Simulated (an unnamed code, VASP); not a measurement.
# Cross-check of AlN between VASP and the unnamed code, part 2 of 2

Aim: how closely do two programs agree when they are given the same cell, functional and k mesh? The cell is taken from a series of runs on this material, whose earlier steps may have relaxed, scaled, displaced or heated it; both programs get it as it stands.

VASP 6.6.1 and the unnamed code.

So far. Step 2 (VASP: single point, HSE06): The run ends at a pressure of 5.36 GPa, with forces up to 0.024 eV/Å.

## (3) the unnamed code: single point, HSE06

Level of this step: the unnamed code beside VASP: Kohn-Sham DFT, plane waves, HSE06 (unnamed code).

The unnamed code runs on its PAW soft_1 files.

The same cell, functional, mesh and smearing now go to the unnamed code.

File input.yaml:

```yaml
crystal:
  lattice:
    - [3.03329404, 0.0, 0.0]
    - [-1.51664702, 2.6269096958, 0.0]
    - [0.0, 0.0, 7.6385025186]
  atoms:
    - { symbol: Al, position: [0.0, 0.0, -0.0013769093] }
    - { symbol: Al, position: [0.3333333333, 0.6666666667, 0.331956424] }
    - { symbol: Al, position: [0.6666666667, 0.3333333333, 0.6652897573] }
    - { symbol: "N", position: [0.0, 0.0, 0.7513769093] }
    - { symbol: "N", position: [0.3333333333, 0.6666666667, 0.0847102427] }
    - { symbol: "N", position: [0.6666666667, 0.3333333333, 0.418043576] }
kpoints:
  mp_grid: { grid: [7, 7, 3] }
scf:
  occupations: { method: fermi_dirac, width: 0.02 }
hamiltonian:
  xc: hse06
  pseudopotentials: { kind: paw, paw: { folder: soft_1 } }
basis:
  ecutwfc: 600
output:
  forces: true
  stress: true
```

Run with:

```bash
$ dft run input.yaml --threads 8 --pin off --max-ram 18432MiB --backend cpu --events-out ev --progress --plain --runs-dir out
```

Numbers of over 12 decimals in the logs are rounded to 6 here.

The program printed:

```text
Warning: output.stress: scf.convergence.dr2_threshold = 1e-7 eV (the SCF's general default) is looser than the 6e-10 eV advised for a printed stress (1e-10 eV for each atom of the cell: 6). What an SCF threshold leaves in a stress goes as its square root, and in the free energy as the threshold itself, and one threshold admits the most on a small cell: [figures from the program's tests cut] Set scf.convergence.dr2_threshold to 6e-10 eV or tighter. The threshold is an SCF's pass mark: one that does not reach it within its budget of iterations ends unconverged, or closes short of it on a stop that the run arms, and scf.convergence.dr2_threshold's page says what that costs each kind of run
Warning: output.stress: scf.exx.energy_threshold = 1e-6 eV is looser than the 6e-8 eV advised for a stress under a hybrid functional (1e-8 eV for each atom of the cell: 6). Every SCF of the exchange loop can meet its threshold on dr2 while the loop round them stops early: no threshold on dr2 bounds what that leaves in the stress. Set scf.exx.energy_threshold to 6e-8 eV or tighter. The threshold is the loop's pass mark: a loop that does not reach it within its budget of cycles ends unconverged, and scf.exx.energy_threshold's page has the law
Engine: dft, aarch64-unknown-linux-gnu
Pseudopotentials: kind: paw
Pseudopotential: Al, paw, valence charge 3, recommended cutoff 420 eV (normal), soft_1/Al.paw
Pseudopotential: N, paw, valence charge 5, recommended cutoff 420 eV (normal), soft_1/N.paw
Functional definition: HSE06
  parameter a = 0.25
  parameter omega = 0.11/bohr
  exchange = pbe_x - a*pbe_x_sr(omega) + a*exact_x_sr(omega)
  correlation = pbe_c
Crystal: 6 atoms, lattice volume = 60.865 Å³
Basis set: ecut = 600 eV, 2023 PW (Γ), exchange–correlation on 50×50×128 points (8 copies of the dense FFT grid, shifted against one another)
Bands: 18, of which v1, the nominal top of the filled ones, is band 12 counted from 1 (11 counted from 0)
Symmetry: 18 space group operations
Space group: R3m (ITA 160), of the structure as read, at distance tolerance 3.9e-5 Å
k-points: 20 of 147 (time reversal used)
Non-local potential: Al, projectors of the file, l = 0: 2, l = 1: 2, l = 2: 1
Non-local potential: N, projectors of the file, l = 0: 2, l = 1: 2, l = 2: 1
PAW form: soft (Blöchl's): semilocal exchange-correlation on the pseudo side does not see the compensation charge
PAW frozen core: Al, regenerated for the run's functional, and the local potential with it (the file was generated under x = pbe(κ = 0.804, μ = 0.219515), c = pbe(β = 0.066725))
PAW frozen core: N, regenerated for the run's functional, and the local potential with it (the file was generated under x = pbe(κ = 0.804, μ = 0.219515), c = pbe(β = 0.066725))
PAW one-centre angular grid: Al, 110 points (default); XC on 64 Gauss nodes
PAW one-centre angular grid: N, 110 points (default); XC on 64 Gauss nodes
Initial density: superposition of atomic densities (chi_scale 0.1, normalization cell, long waves kept (reshape's long-wave potential 0.00 eV rms))
Initial wavefunctions: pseudopotential atomic-orbital guess
Functional: x = pbe(κ = 0.804, μ = 0.219515), c = pbe(β = 0.066725), warm-up for x = pbe(κ = 0.804, μ = 0.219515) + 0.25 (exact − pbe) at short range (hse, ω = 0.207870 Å⁻¹), c = pbe(β = 0.066725); HSE06 as pw.x's `hse` composes it (authors' and Libxc's form: `xc: wpbeh`)
SCF iter   1: F=—  HF=-2777.044909 eV  |F-HF|=—  |Δ(HF+E_count)|=         —  Δρ=1.45e-1  dr2=1.53e1  ethr=1.00e-1  ⟨swp⟩=5.0  Hψ=1346  notcnv=0
preconditioner: auto → none  [insulator: Δε(μ)=5.638 eV  Ē_g=14.616 eV  σ=0.020 eV  W_gap=1.00  n_scr=4 (ndim 8)  ℏωp=23.3 eV  f_vac=0.000  D(μ)=0.00/eV (n_scr^D=0)]
iter 2 solved again at ethr=2.48e-3 eV; its pass at ethr=6.36e-2 eV (dr2=5.96e-1 eV) is discarded
SCF iter   2: F=—  HF=-2772.619259 eV  |F-HF|=—  |Δ(HF+E_count)|=    4.43e0  Δρ=3.70e-2  dr2=5.53e-1  ethr=2.48e-3  ⟨swp⟩=5.0  Hψ=1832  notcnv=0  defer=2
SCF iter   3: F=—  HF=-2772.506469 eV  |F-HF|=—  |Δ(HF+E_count)|=   1.13e-1  Δρ=1.47e-2  dr2=7.26e-2  ethr=2.30e-3  ⟨swp⟩=2.0  Hψ=720  notcnv=0
SCF iter   4: F=-2772.498366 eV  HF=-2772.498485 eV  |F-HF|=1.19e-4  |Δ(HF+E_count)|=   7.98e-3  Δρ=9.36e-4  dr2=3.12e-4  ethr=3.02e-4  ⟨swp⟩=3.4  Hψ=765  notcnv=0  defer=2
SCF 1 stopped early in 4 iterations: F = -2772.498366 eV  dr2 = 3.12e-4
  greatest PAW one-centre occupation: 0.791 electrons in one spin orbital (limit 2), on the N atom at site 5 (counted from 0), in its partial waves of l = 0
Initial density: handed on by an earlier stage of this run
Initial wavefunctions: those handed on with the density
Functional: x = pbe(κ = 0.804, μ = 0.219515) + 0.25 (exact − pbe) at short range (hse, ω = 0.207870 Å⁻¹), c = pbe(β = 0.066725); HSE06 as pw.x's `hse` composes it (authors' and Libxc's form: `xc: wpbeh`)
Exchange kernel: α = 0.2500, screened, ω = 0.2079 Å⁻¹, Wigner–Seitz truncation, v(0) = 1046.0583 eV·Å³, q-mesh 7×7×3, nearest image of the exchange supercell L = 21.23 Å, pair-density grid 18×18×45, without the augmentation charges, whose exchange is taken in its separable form by FFT convolution over the k-point mesh (sized by the pseudopotential files, 24×24×64 at the most), smooth part of the exact exchange by density-matrix convolution
Frozen-core exchange: fock
SCF iter   1: F=—  HF=-2773.944583 eV  |F-HF|=—  |Δ(HF+E_count)|=         —  Δρ=7.14e-3  dr2=1.42e-2  ethr=1.30e-5  ⟨swp⟩=7.7  Hψ=1660  notcnv=0
preconditioner: auto → none  [insulator: Δε(μ)=4.697 eV  Ē_g=15.412 eV  σ=0.020 eV  W_gap=1.00  n_scr=4 (ndim 8)  ℏωp=23.3 eV  f_vac=0.000  D(μ)=0.00/eV (n_scr^D=0)]
SCF iter   2: F=—  HF=-2773.939344 eV  |F-HF|=—  |Δ(HF+E_count)|=   5.24e-3  Δρ=9.69e-4  dr2=1.05e-3  ethr=1.30e-5  ⟨swp⟩=3.0  Hψ=969  notcnv=0
SCF iter   3: F=—  HF=-2773.946454 eV  |F-HF|=—  |Δ(HF+E_count)|=   7.11e-3  Δρ=6.19e-4  dr2=2.50e-4  ethr=1.10e-6  ⟨swp⟩=4.4  Hψ=1186  notcnv=0
SCF iter   4: F=—  HF=-2773.946388 eV  |F-HF|=—  |Δ(HF+E_count)|=   6.57e-5  Δρ=9.59e-5  dr2=1.71e-5  ethr=9.50e-7  ⟨swp⟩=2.0  Hψ=600  notcnv=0
SCF iter   5: F=-2773.946470 eV  HF=-2773.946472 eV  |F-HF|=1.42e-6  |Δ(HF+E_count)|=   8.36e-5  Δρ=6.17e-5  dr2=3.10e-6  ethr=2.08e-8  ⟨swp⟩=4.1  Hψ=1057  notcnv=0  defer=1
SCF 2 stopped early in 5 iterations: F = -2773.946470 eV  dr2 = 3.10e-6
  Residual-converged pass: ⟨swp⟩=3.0  Hψ=785  notcnv=0  max |occ|·‖R‖ = 6.5e-6 eV (tolerance 6.7e-6 eV)  dr2=3.07e-6  dr2_onsite=4.52e-8  max |Δocc| = 0.0e0
  greatest PAW one-centre occupation: 0.792 electrons in one spin orbital (limit 2), on the N atom at site 5 (counted from 0), in its partial waves of l = 0
hybrid outer 1: dexx = +8.521e-3 eV, tail = 1.14e-5 eV
Exchange kernel: α = 0.2500, screened, ω = 0.2079 Å⁻¹, Wigner–Seitz truncation, v(0) = 1046.0583 eV·Å³, q-mesh 7×7×3, nearest image of the exchange supercell L = 21.23 Å, pair-density grid 18×18×45, without the augmentation charges, whose exchange is taken in its separable form by FFT convolution over the k-point mesh (sized by the pseudopotential files, 24×24×64 at the most), smooth part of the exact exchange by density-matrix convolution
Frozen-core exchange: fock
SCF iter   1: F=—  HF=-2773.946428 eV  |F-HF|=—  |Δ(HF+E_count)|=         —  Δρ=2.68e-5  dr2=3.70e-7  ethr=2.37e-7  ⟨swp⟩=6.2  Hψ=994  notcnv=0
preconditioner: auto → none  [insulator: Δε(μ)=4.745 eV  Ē_g=15.430 eV  σ=0.020 eV  W_gap=1.00  n_scr=4 (ndim 8)  ℏωp=23.3 eV  f_vac=0.000  D(μ)=0.00/eV (n_scr^D=0)]
SCF iter   2: F=—  HF=-2773.946428 eV  |F-HF|=—  |Δ(HF+E_count)|=   6.78e-9  Δρ=7.01e-6  dr2=6.91e-8  ethr=1.20e-9  ⟨swp⟩=3.0  Hψ=780  notcnv=0
SCF iter   3: F=—  HF=-2773.946428 eV  |F-HF|=—  |Δ(HF+E_count)|=   1.34e-7  Δρ=6.83e-6  dr2=2.51e-8  ethr=6.08e-11  ⟨swp⟩=4.8  Hψ=1094  notcnv=0  defer=6
SCF iter   4: F=-2773.946428 eV  HF=-2773.946428 eV  |F-HF|=5.33e-10  |Δ(HF+E_count)|=   5.51e-9  Δρ=1.15e-6  dr2=6.46e-10  ethr=6.08e-11  ⟨swp⟩=4.2  Hψ=863  notcnv=0  defer=13
SCF 3 converged in 4 iterations: F = -2773.946428 eV  dr2 = 6.46e-10
  Residual-converged pass: ⟨swp⟩=3.0  Hψ=831  notcnv=0  max |occ|·‖R‖ = 7.6e-7 eV (tolerance 7.7e-7 eV)  dr2=5.89e-10  dr2_onsite=9.64e-11  max |Δocc| = 0.0e0
hybrid outer 2: dexx = +1.514e-7 eV, tail = 2.40e-9 eV, Δε = 1.45e-3 eV (about 2.89e-5 eV left of the loop's levels), ΔF = 1.08e-4 eV/Å (tail 7.44e-5)
hybrid SCF converged: 2 outer / 9 inner (+4 warm-up), last move |dexx| = 1.51e-7 eV, tail = 2.40e-9 eV
Stability not checked: this state was not tested for a lower state beside it, because the functional holds exact exchange (a hybrid, or Hartree-Fock), whose exchange loop this test does not read (fock_operator; see scf.lower_state_search)
Free energy (F): -2773.946428 eV
Frozen-core exchange: fock
Harris-Foulkes:  -2773.946428 eV  (|F-HF|=5.33e-10)
Internal energy: -2773.946428 eV  (E = F + TS)
E sigma→0 (E₀):  -2773.946428 eV
Fermi energy:    8.756141 eV
--- Per-component energies (eV) ---
  E_band       = 17.570602
  E_kinetic    = 475.054841
  E_local      = -619.100303  (includes V_loc(G=0)·N_el)
  E_nonlocal   = 131.653941
  E_hartree    = 230.167539
  E_xc         = -242.069228
  E_vxc        = -259.531960  (∫ρ·V_xc dr)
  E_exx        = -54.103510  (= α·E_x^exact, valence–valence)
  E_paw        = -1797.583648  (= ΣΔE_a)
  E_vpaw       = -62.634742  (= ΣTr[D̂ρ^β])
  E_aug_tail   = 0.000059  (compensation charges beyond the density's cutoff)
  E_ewald      = -897.765138
  E_core_change = -0.200984  (= ΣΔE_core)
  E_smearing   = -0.000000  (= −TS)
  E_closure    = 0.000003  (closes the sum)
  Σ components = -2773.946428   (vs F -2773.946428, Δ=-4.55e-13)
--- Forces (eV/Å), atoms counted from 1 ---
  atom   1  Al    -0.00000000    -0.00000000     0.02448070
  atom   2  Al     0.00000000    -0.00000000     0.02448070
  atom   3  Al    -0.00000000    -0.00000000     0.02448070
  atom   4  N     -0.00000000     0.00000000    -0.02447990
  atom   5  N     -0.00000000     0.00000000    -0.02447990
  atom   6  N      0.00000000     0.00000000    -0.02447990
  max |Σ_I F_I| component: 2.40e-6 eV/Å
--- Stress (GPa, compression-positive) ---
        9.163328       0.000000       0.000000
       -0.000000       9.163328       0.000000
       -0.000000       0.000000      -2.034068
  P = ⅓ Tr σ = 5.4309 GPa (54.309 kbar)
--- Band table (eV; the first three rows and the last of 20) ---
  k-point 0: bands = [... 8 lower, 6.0321, 6.1337, 6.3925, 6.3925, 12.0954, 15.2799]
  k-point 1: bands = [... 8 lower, 6.1864, 6.1864, 6.3321, 6.3321, 12.9330, 14.3347]
  k-point 2: bands = [... 8 lower, 5.5597, 6.0466, 6.0624, 6.1888, 13.1692, 15.1408]
  k-point 19: bands = [... 8 lower, 3.4356, 3.9492, 4.8273, 5.0282, 13.7469, 13.8512]
  guard bands above this table: 4 of the run's 18 bands. The solve was not asked for them (output.publish_guard_bands: true or output.eigenvalues: true publishes all)
```

Together with a second run for the bands (not shown), it took 5.9 min on 8 threads of Arm Neoverse V1, shared host.

The run ends at a pressure of 5.43 GPa, with forces up to 0.024 eV/Å.

## (4) Differences

Known differences besides the potentials themselves: exact exchange at q = 0 is treated differently, which shows on coarse meshes; VASP keeps PBE cores, the unnamed code makes them for the functional; the cutoff is 600 eV in the unnamed code and 520 eV in VASP; VASP takes a coarser grid for exact exchange (PRECFOCK = Fast). Total energies have different zeros and are not compared.

Compared:

| quantity | unnamed code | VASP | difference |
| --- | --- | --- | --- |
| pressure (GPa) | 5.43 | 5.36 | +0.07 |
| gap on the k mesh (eV) | 4.745 | 4.745 | 0.000 |

A gap on the mesh is an upper bound, since the band edges may lie between its points.

## (5) Outcome

```
difference in gap on the k mesh (single point, HSE06) : 3.0e-4 eV
```

What this shows: The difference in gap on the k mesh is 3.0e-4 eV (single point, HSE06), within the 0.08 eV picked in this series as the mark of a large difference. How closely two codes agree says nothing of how well the functional describes the real material.

[Lines on the potential files, build, host, timing and source positions are cut from VASP's logs without a mark.]

[Logs are printed without paths, hosts, clocks, repeated set-up lines and the standing remarks that a program may print on its own settings, such as how far it seeks lower states.]

[Hosts, paths, dates, database ids (printed as entryN), source tags and the programs' standing remarks are cut or masked in the printed files.]

[VASP runs that did not converge can be left out without a line of their own.]
